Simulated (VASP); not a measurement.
Given:

```
Tm
1.0
    1.80540    -3.12704     0.00000
    1.80540     3.12704     0.00000
    0.00000     0.00000     5.66100
Tm
2
Direct
  0.35857   0.70790   0.25000
  0.66667   0.33333   0.75000
```

Method: PBE GGA, VASP's PBE PAW potentials (set 64) (plane waves; VASP 6.6.1). Settings: 400 eV cut-off, 9×9×5 Γ-centred mesh, first-order Methfessel-Paxton smearing of 0.10 eV, potentials Tm_3.

The 4f electrons are frozen in the core of the lanthanide potential, so 4f levels, which can set the real gap, and their magnetism are missing.

Question: The ions are relaxed. Predict the relaxed structure.

Answer: 
```
Tm
1.0
    1.80540    -3.12704     0.00000
    1.80540     3.12704     0.00000
    0.00000     0.00000     5.66100
Tm
2
Cartesian
  1.86572   1.06443   1.41525
  1.86508  -1.01443   4.24575
```
Space group P6_3/mmc (194), at a tolerance of 0.03 Å.

Question: How much energy does the relaxation gain?

Answer: The energy (σ→0) changes by -5.5 meV/atom, in 5 ionic steps.

The compound is Tm in the hcp structure. In the starting cell atoms are displaced from their ideal sites. This run relaxes the ions in a fixed cell. Symmetry was kept, so distortions that lower it aren't found.
